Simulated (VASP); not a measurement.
# Si9C3N8 in VASP: notebook, part 2 of 2

VASP 6.6.1. Earlier steps stand in the parts before.

## 5. Single point, PBE

File INCAR:

```
SYSTEM = Si9C3N8
PREC     = Accurate       ! precision mode
ENCUT    = 520            ! plane-wave cutoff, eV
EDIFF    = 1E-7           ! SCF threshold, eV
ISMEAR   = -1             ! smearing method
SIGMA    = 0.2482         ! smearing width, eV
LREAL    = Auto         
LASPH    = .True.         ! aspherical terms in the spheres
NELM     = 100            ! most SCF steps
ALGO     = Normal         ! electronic algorithm
ISIF     = 2              ! what is computed and relaxed
LWAVE    = .False.        ! write WAVECAR
LCHARG   = .False.        ! write CHGCAR
GGA      = PE             ! functional
ISYM     = 0            
NBANDS   = 60             ! bands
```

File KPOINTS:

```
Automatic mesh
0
Gamma
  1 1 1
  0.25 0.25 0.25
```

File POSCAR:

```
Si9C3N8
1.0
    6.5417270000     -0.1058040000     -0.0528750000
   -0.1058040000      5.8803450000     -0.0308140000
   -0.0528750000     -0.0308140000      6.2531300000
Si C N
9 3 8
Direct
    0.7870413313      0.8525291084      0.8175231672
    0.7467116791      0.7848158634      0.3097928071
    0.1268600482      0.8862422185      0.8807911226
    0.3167749506      1.1562177638      0.3165538170
    0.4267426694      0.5710896349      0.0710066118
    0.4158238486      0.7517270920      0.5369903400
    0.6838585205      0.2338306267      0.4488800451
    0.0205341481      0.2877646404      0.3746598780
    1.0364636321      0.6654688604      0.3253874095
    0.2339827282      0.7627870815      0.1561268289
    0.2669327126      0.4577727207      0.7884396895
    0.7287067043      0.2813570260      1.0246737398
    0.1911052681      0.3267713322      0.6605915474
    0.5663847309      0.5680809226      0.3973532356
    0.3471502522      0.3231426546      0.1032130929
    0.2143085708      0.8921925647      0.6155767731
    0.6603631480      0.9354499858      0.5842663846
    0.7876947866      0.1827073634      0.2037084319
    0.7002085217      0.3928902575      0.8645225745
    0.6114263200      0.7792228856     -0.0067485978
```

The run is started by

```sh
cat potpaw_PBE.64/Si/POTCAR potpaw_PBE.64/C/POTCAR potpaw_PBE.64/N/POTCAR > POTCAR
mpirun -np 1 vasp_std > vasp.out
```

Run time: 53 s. Hardware: 1 thread of Intel Xeon 6975P-C, shared host; peak memory 0.32 GiB.

The run converged. Its results:

| Item | Value |
| --- | --- |
| Free energy | -132.6746 eV |
| Pressure | 9.3 GPa |
| Largest force | 5.732 eV/Å |
| Band gap on the k mesh | 0.37 eV |

Forces in eV/Å, atoms in the order of the input:
```
Si  -0.032 -0.174 -0.167
Si  -4.853  1.469 -0.790
Si   0.596 -0.297  0.445
Si   1.907 -2.191 -1.471
Si   1.138  4.465 -1.281
Si   1.900  0.575  0.124
Si  -2.953  0.481  3.240
Si  -1.560  0.072  2.300
Si   3.404 -0.380  0.448
C   -0.590  2.990 -1.454
C    0.760  1.257 -0.412
C    0.681  0.233 -2.189
N   -0.294  0.374  0.017
N    0.554 -0.396 -1.198
N   -1.216 -5.494  1.095
N   -1.197 -0.865  1.117
N    0.428  0.355 -1.299
N    0.077  0.015 -2.723
N    1.034 -2.308  1.276
N    0.217 -0.179  2.920
```

Stress tensor (GPa, compression positive):
```
16.21 -2.44 -4.65
-2.44 11.46  4.22
-4.65  4.22  0.11
```

Levels at points of the mesh, in eV from the valence-band top:
```
           k point  band 40  band 41  band 42  band 43  band 44  band 45  band 46  band 47  band 48  band 49
(0.25, 0.25, 0.25)    -1.96    -1.35    -0.90    -0.68     0.00     0.37     1.06     1.30     1.78     2.19
```

Caveat: the k points lie up to 1.07 Å⁻¹ apart.

## 6. Single point, PBE

File INCAR:

```
SYSTEM = Si9C3N8
PREC = Accurate ; ENCUT = 520
EDIFF = 1E-7 ; ISMEAR = -1
SIGMA = 0.2482 ; LREAL = Auto
LASPH = .TRUE. ; NELM = 100
ALGO = Normal ; ISIF = 2
LWAVE = .FALSE. ; LCHARG = .FALSE.
GGA = PE ; ISYM = 0
NBANDS = 60
```

KPOINTS is that of step 5.

File POSCAR:

```
Si9C3N8
1.0
    6.5417270000     -0.1058040000     -0.0528750000
   -0.1058040000      5.8803450000     -0.0308140000
   -0.0528750000     -0.0308140000      6.2531300000
Si C N
9 3 8
Direct
    0.7855230354      0.8223963556      0.7539371246
    0.7548698261      0.8662453166      0.2518033729
    0.1417630587      0.9952146869      0.8723505296
    0.3282411550      1.1566742958      0.1669268851
    0.4200424225      0.5890411485      0.1360746469
    0.4034629022      0.7160656365      0.5711688302
    0.6373164483      0.3395995683      0.5900562644
    0.0372298863      0.3323308033      0.4741905208
    1.0802624584      0.6948436253      0.4291604027
    0.2127133395      0.8163421185      0.1537084602
    0.3269422645      0.4386920494      0.6948400128
    0.7817027781      0.2435795745      0.9930113712
    0.2690729305      0.2930627716      0.8362825765
    0.5409838147      0.5891726951      0.3632264620
    0.1915681191      0.4459110272      0.1599275030
    0.2030563770      0.8311381937      0.6435108975
    0.6130124811      0.9959491075      0.5661446685
    0.7314252062      0.1971040218      0.1824799214
    0.8030414132      0.3876512369      0.8579223365
    0.6583036406      0.7556380669     -0.0231268123
```

Potentials or basis: VASP PAW PBE potentials, release 64 (Si, C, N).

The run is started by

```sh
cat potpaw_PBE.64/Si/POTCAR potpaw_PBE.64/C/POTCAR potpaw_PBE.64/N/POTCAR > POTCAR
mpirun -np 1 vasp_std > vasp.out
```

OUTCAR:

```text
SYSTEM = Si9C3N8
   PREC = Accurate
   ENCUT = 520
   EDIFF = 1E-7
   ISMEAR = -1
   LREAL = Auto
   LASPH = .TRUE.
   NELM = 100
   ISIF = 2
   GGA = PE
   ISYM = 0

 ion  position               nearest neighbor table
   1  0.786  0.822  0.754-  20 1.68  17 1.94   3 2.60   6 2.78   9 2.93   7 3.13   2 3.13
   2  0.755  0.866  0.252-  20 1.92  18 2.01  14 2.24  17 2.32   9 2.62   5 2.77   1 3.13
   3  0.142  0.995  0.872-  16 1.78  13 1.93  10 2.11   4 2.37   1 2.60   6 3.07
   4  0.328  0.157  0.167-  15 1.95  10 2.12  13 2.26   3 2.37   5 2.60   8 2.93
   5  0.420  0.589  0.136-  14 1.61  15 1.70  10 1.94  20 2.09   4 2.60   2 2.77   6 2.82   9 2.98

   6  0.403  0.716  0.571-  16 1.57  14 1.77  11 1.87  17 2.11   9 2.28   7 2.74   1 2.78   5 2.82
                             3 3.07
   7  0.637  0.340  0.590-  19 1.99  17 2.03  14 2.15  11 2.24   8 2.73   6 2.74   1 3.13
   8  0.037  0.332  0.474-   9 2.16  15 2.32  11 2.39   7 2.73   4 2.93
   9  0.080  0.695  0.429-  16 1.73  10 2.06   8 2.16   6 2.28  15 2.36   2 2.62   1 2.93   5 2.98

  10  0.213  0.816  0.154-   5 1.94   9 2.06   3 2.11   4 2.12
  11  0.327  0.439  0.695-  13 1.29   6 1.87   7 2.24   8 2.39
  12  0.782  0.244  0.993-  19 1.21  18 1.26
  13  0.269  0.293  0.836-  11 1.29   3 1.93   4 2.26
  14  0.541  0.589  0.363-   5 1.61   6 1.77   7 2.15   2 2.24
  15  0.192  0.446  0.160-   5 1.70   4 1.95   8 2.32   9 2.36
  16  0.203  0.831  0.644-   6 1.57   9 1.73   3 1.78
  17  0.613  0.996  0.566-   1 1.94   7 2.03   6 2.11   2 2.32
  18  0.731  0.197  0.182-  12 1.26   2 2.01
  19  0.803  0.388  0.858-  12 1.21   7 1.99
  20  0.658  0.756  0.977-   1 1.68   2 1.92   5 2.09

IMPORTANT INFORMATION: All symmetrisations will be switched off!
NOSYMM: (Re-)initialisation of all symmetry stuff for point group C_1.

----------------------------------------------------------------------------------------

                                     Primitive cell

  volume of cell :     240.4500

  direct lattice vectors                    reciprocal lattice vectors
     6.541727000 -0.105804000 -0.052875000     0.152920006  0.002758309  0.001306648
    -0.105804000  5.880345000 -0.030814000     0.002758309  0.170112194  0.000861598
    -0.052875000 -0.030814000  6.253130000     0.001306648  0.000861598  0.159935207

  length of vectors
     6.542796221  5.881377501  6.253429464     0.152950462  0.170136737  0.159942865

  position of ions in fractional coordinates (direct lattice)
     0.785523035  0.822396356  0.753937125
     0.754869826  0.866245317  0.251803373
     0.141763059  0.995214687  0.872350530
     0.328241155  0.156674296  0.166926885
     0.420042423  0.589041149  0.136074647
     0.403462902  0.716065636  0.571168830
[... 12 lines left out ...]
     0.803041413  0.387651237  0.857922337
     0.658303641  0.755638067  0.976873188

  ion indices of the primitive-cell ions
   primitive index   ion index
                 1           1
                 2           2
                 3           3
                 4           4
                 5           5
                 6           6
[... 12 lines left out ...]
                19          19
                20          20

----------------------------------------------------------------------------------------

 KPOINTS: Automatic mesh

Automatic generation of k-mesh.
 Grid dimensions read from file:
 generate k-points for:    1    1    1

 Generating k-lattice:

  Cartesian coordinates                     Fractional coordinates (reciprocal lattice)
     0.152920006  0.002758309  0.001306648     1.000000000  0.000000000  0.000000000
     0.002758309  0.170112194  0.000861598     0.000000000  1.000000000  0.000000000
     0.001306648  0.000861598  0.159935207     0.000000000  0.000000000  1.000000000

  Length of vectors
     0.152950462  0.170136737  0.159942865

  Shift w.r.t. Gamma in fractional coordinates (k-lattice)
     0.250000000  0.250000000  0.250000000

 Subroutine IBZKPT returns following result:
 ===========================================

 Found      1 irreducible k-points:

 Following reciprocal coordinates:
            Coordinates               Weight
  0.250000  0.250000  0.250000      2.000000
   k-points           NKPTS =      1   k-points in BZ     NKDIM =      1   number of bands    NBANDS=     60
   number of dos      NEDOS =    301   number of ions     NIONS =     20
   total plane-waves  NPLWV = 115200
   dimension x,y,z NGX =    50 NGY =   48 NGZ =   48
   dimension x,y,z NGXF=   100 NGYF=   96 NGZF=   96
   ions per type =               9   3   8
   NGX,Y,Z   is equivalent  to a cutoff of  12.70, 13.57, 12.76 a.u.
   NGXF,Y,Z  is equivalent  to a cutoff of  25.41, 27.14, 25.52 a.u.
 SYSTEM =  Si9C3N8
   PREC   = accura    normal or accurate (medium, high low for compatibility)
   ISTART =      0    job   : 0-new  1-cont  2-samecut
   ICHARG =      2    charge: 1-file 2-atom 10-const
   ISPIN  =      1    spin polarized calculation?
   LNONCOLLINEAR =      F non collinear calculations
   LSORBIT =      F    spin-orbit coupling
   LASPH  =      T    aspherical Exc in radial PAW
   ENCUT  =  520.0 eV  38.22 Ry    6.18 a.u.  12.17 10.94 11.63*2*pi/ulx,y,z
   NELM   =    100;   NELMIN=  2; NELMDL= -5     # of ELM steps
   EDIFF  = 0.1E-06   stopping-criterion for ELM
   LREAL  =      T    real-space projection
   EDIFFG = 0.1E-05   stopping-criterion for IOM
   NSW    =      0    number of steps for IOM
   IBRION =     -1    ionic relax: 0-MD 1-quasi-New 2-CG
   NFREE  =      0    steps in history (QN), initial steepest desc. (CG)
   ISIF   =      2    stress and relaxation
   ISYM   =      0    0-nonsym 1-usesym 2-fastsym
   POTIM  = 0.5000    time-step for ionic-motion
   TEBEG  =    0.0;   TEEND  =   0.0 temperature during run
   PSTRESS=    0.0 pullay stress
   NELECT =      88.0000    total number of electrons
   NUPDOWN=      -1.0000    fix difference up-down
   EMIN   =  10.00;   EMAX   =-10.00  energy-range for DOS
   EFERMI =   0.00;   METHOD = LEGACY
   ISMEAR =    -1;   SIGMA  =   0.25  broadening in eV -4-tet -1-fermi 0-gaus
   EFERMI_NEDOS =   21; number of points for ismear=-14 and -15
   IALGO  =     38    algorithm
   IMIX   =      4    mixing-type and parameters
     AMIX     =   0.40;   BMIX     =  1.00
     AMIX_MAG =   1.60;   BMIX_MAG =  1.00
  volume/ion in A,a.u.               =      12.02        81.13
  Fermi-wavevector in a.u.,A,eV,Ry     =   1.171011  2.212889 18.657203  1.371266
  Thomas-Fermi vector in A             =   2.307461
   LORBIT       =      0    0 simple, 1 ext, 2 COOP (PROOUT), +10 PAW based schemes
   GGA     = PE    functional components
   LHFCALC =     F    Hartree Fock is set to
   AEXX    =    0.0000 exact exchange contribution
   IVDW    =     0    specifies the selected vdW correction
   LEPSILON=     F    determine dielectric tensor
   LRPA    =     F    only Hartree local field effects (RPA)
 non-spin polarized calculation
  energy-cutoff  :      520.00
  volume of cell :      240.45
 maximum number of plane-waves:      6468
 NGX is ok and might be reduce to    48
   NGX = 25   NGY = 21   NGZ = 23

 number of electron      88.0000000 magnetization

 Free energy of the ion-electron system (eV)
  ---------------------------------------------------
  ext. energy  EPLUGINS =         0.00000000
  ---------------------------------------------------
  free energy    TOTEN  =      -129.48425445 eV

  energy without entropy =     -128.26378173  energy(sigma->0) =     -128.87401809

 E-fermi :   6.8864     XC(G=0): -10.5541

 val. band max:        6.8384103560   @ k =   0.2500   0.2500   0.2500
 cond. band min:       7.0623925894   @ k =   0.2500   0.2500   0.2500
 fundamental gap:      0.2239822334
 Fermi energy:         6.8863708350

 k-point     1 :       0.2500    0.2500    0.2500
  band No.  band energies     occupation
      1     -12.8737      2.00000
      2     -12.1987      2.00000
      3     -11.4424      2.00000
      4     -10.6588      2.00000
      5     -10.5117      2.00000
      6      -9.3100      2.00000
[... 48 lines left out ...]
     55      10.2821      0.00000
     56      10.4605      0.00000
 [bands above 56 left out]

------------------------ aborting loop because EDIFF is reached ----------------------------------------

  FORCE on cell =-STRESS in cart. coord.  units (eV):
  Direction    XX          YY          ZZ          XY          YZ          ZX
  --------------------------------------------------------------------------------------
  -------------------------------------------------------------------------------------
  Total        8.5323134     -3.7363796      6.4379710     -4.2515184      7.6922305      5.1698521
  in kB       56.8529016    -24.8964160     42.8977833    -28.3289121     51.2552227     34.4479956
  external PRESSURE =      24.9514230 kB  Pullay stress =       0.0000000 kB

 VOLUME and BASIS-vectors are now :
 -----------------------------------------------------------------------------
  energy-cutoff  :      520.00
  volume of cell :      240.45
      direct lattice vectors                 reciprocal lattice vectors
     6.541727000 -0.105804000 -0.052875000     0.152920006  0.002758309  0.001306648
    -0.105804000  5.880345000 -0.030814000     0.002758309  0.170112194  0.000861598
    -0.052875000 -0.030814000  6.253130000     0.001306648  0.000861598  0.159935207

 POSITION                                       TOTAL-FORCE (eV/Angst)
 -----------------------------------------------------------------------------------
      5.01180      4.72963      4.64759        -0.543627      1.975870     -0.781277
      4.83319      5.00619      1.50795        -1.225432      0.325571      0.529623
      0.77595      5.81033      5.41676        -2.037585     -1.057881     -0.942632
      2.12186      0.88143      1.02163        -0.483091      0.574100      1.511606
      2.67828      3.41513      0.81053         0.000016      3.300734     -3.637603
      2.53338      4.15043      3.52819         7.921816     -0.536490      0.263627
[... 12 lines left out ...]
      5.16690      2.16812      5.31029        -0.182427     -0.114638     -3.468333
      4.17484      4.34366      6.05042        -1.767441     -0.177006      3.998681
 -----------------------------------------------------------------------------------
    total drift:                                0.004566      0.001988      0.005219

  FREE ENERGIE OF THE ION-ELECTRON SYSTEM (eV)
  ---------------------------------------------------
  free  energy   TOTEN  =      -129.4842544535 eV

  energy  without entropy=     -128.2637817266  energy(sigma->0) =     -128.87401809
```

It took 58 s on 1 thread of Intel Xeon 6975P-C, shared host; peak memory 0.32 GiB.

What came out:

| Quantity | Value |
| --- | --- |
| Free energy | -129.4843 eV |
| Pressure | 2.5 GPa |
| Largest force | 7.944 eV/Å |
| Band gap on the k mesh | 0.22 eV |

Forces in eV/Å, atoms in the order of the input:
```
Si  -0.544  1.976 -0.781
Si  -1.225  0.326  0.530
Si  -2.038 -1.058 -0.943
Si  -0.483  0.574  1.512
Si   0.000  3.301 -3.638
Si   7.922 -0.536  0.264
Si   0.869 -1.509 -0.481
Si  -0.219 -1.690 -0.720
Si  -4.069  2.906 -3.044
C    0.656  3.022 -1.316
C    1.211 -2.983 -0.104
C   -0.369  0.274  2.068
N    0.329 -1.566 -0.194
N    2.560  1.399  3.070
N   -1.300 -3.459  1.116
N   -2.754  3.470  1.067
N    0.456 -1.150  0.362
N    0.947 -3.005  0.702
N   -0.182 -0.115 -3.468
N   -1.767 -0.177  3.999
```

Stress tensor (GPa, compression positive):
```
 5.69 -2.83  3.44
-2.83 -2.49  5.13
 3.44  5.13  4.29
```

Caveat: the k points lie up to 1.07 Å⁻¹ apart.
